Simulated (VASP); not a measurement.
Output of a VASP run:

**OSZICAR**
```
       N       E                     dE             d eps       ncg     rms          rms(c)
DAV:   1     0.894405164264E+02    0.89441E+02   -0.83970E+03   112   0.998E+02
DAV:   2    -0.270533861435E+01   -0.92146E+02   -0.90779E+02   136   0.230E+02
DAV:   3    -0.645329313283E+01   -0.37480E+01   -0.37428E+01   118   0.430E+01
DAV:   4    -0.647959486725E+01   -0.26302E-01   -0.26301E-01   142   0.437E+00
DAV:   5    -0.647993945877E+01   -0.34459E-03   -0.34459E-03   136   0.475E-01    0.301E+00
DAV:   6    -0.604271312387E+01    0.43723E+00   -0.93846E-01   124   0.536E+00    0.194E+00
DAV:   7    -0.601061423239E+01    0.32099E-01   -0.19343E-01   136   0.213E+00    0.125E+00
DAV:   8    -0.600976299878E+01    0.85123E-03   -0.32018E-02   118   0.130E+00    0.285E-01
DAV:   9    -0.600886354265E+01    0.89946E-03   -0.38721E-03   136   0.331E-01    0.133E-01
DAV:  10    -0.600914604663E+01   -0.28250E-03   -0.93822E-04   130   0.165E-01    0.602E-02
DAV:  11    -0.600913027130E+01    0.15775E-04   -0.56271E-05   142   0.507E-02    0.158E-02
DAV:  12    -0.600913009127E+01    0.18003E-06   -0.11730E-05   136   0.216E-02    0.404E-03
DAV:  13    -0.600913031536E+01   -0.22409E-06   -0.58156E-06   130   0.121E-02
   1 F= -.60091303E+01 E0= -.60091303E+01  d E =-.824802E-12
```

### OUTCAR
```
------------------------ aborting loop because EDIFF is reached ----------------------------------------
  FORCE on cell =-STRESS in cart. coord.  units (eV):
  Direction    XX          YY          ZZ          XY          YZ          ZX
  --------------------------------------------------------------------------------------
  Total       -0.1682164     -0.1682164     -0.1682164      0.0000000      0.0000000     -0.0000000
  in kB       -4.4852308     -4.4852308     -4.4852308      0.0000000      0.0000000     -0.0000000
  external PRESSURE =      -4.4852308 kB  Pullay stress =       0.0000000 kB
  volume of cell :       60.09
      direct lattice vectors                 reciprocal lattice vectors
     3.916800000  0.000000000  0.000000000     0.255310458  0.000000000  0.000000000
     0.000000000  3.916800000  0.000000000     0.000000000  0.255310458  0.000000000
     0.000000000  0.000000000  3.916800000     0.000000000  0.000000000  0.255310458
  FREE ENERGIE OF THE ION-ELECTRON SYSTEM (eV)
  ---------------------------------------------------
  free  energy   TOTEN  =        -6.0091303154 eV

  energy  without entropy=       -6.0091303154  energy(sigma->0) =       -6.00913032
```
(Selected blocks of OUTCAR.)

**POSCAR**
```
TlCl
1
    3.9168000000     0.0000000000     0.0000000000
    0.0000000000     3.9168000000     0.0000000000
    0.0000000000     0.0000000000     3.9168000000
Tl Cl
1 1
Direct
  0.0000000000   0.0000000000   0.0000000000
  0.5000000000   0.5000000000   0.5000000000
```

Question: Reconstruct the remaining input files.

Answer: Several could match; the one computed here: the input of the run itself, PBE GGA, plane waves, VASP's PBE PAW potentials (set 64).

**INCAR**
```
# general
SYSTEM  = TlCl
PREC    = Accurate
ENCUT   = 400
LREAL   = .FALSE.
LASPH   = .TRUE.

# electronic loop
EDIFF   = 1E-6
NELM    = 100
ALGO    = Normal
LMAXMIX = 4

# smearing
ISMEAR  = 0
SIGMA   = 0.05

# functional
GGA     = PE

# ions
ISIF    = 2

# output
LWAVE   = .FALSE.
LCHARG  = .FALSE.
```

File KPOINTS:
```
Automatic mesh
0
Gamma
3 3 3
0 0 0
```

POTCAR, in this order: Tl_d Cl (PBE.64 set). Program: vasp_std.

The compound is TlCl in the CsCl type structure. The cell was not relaxed at this level. The k-mesh is coarse (spacing up to 0.53 per Å, 2π included), so the numbers may not be converged in it. The run is one of a series of settings (KPOINTS 3×3×3 Γ-centred mesh against the base run), some of them coarse on purpose.
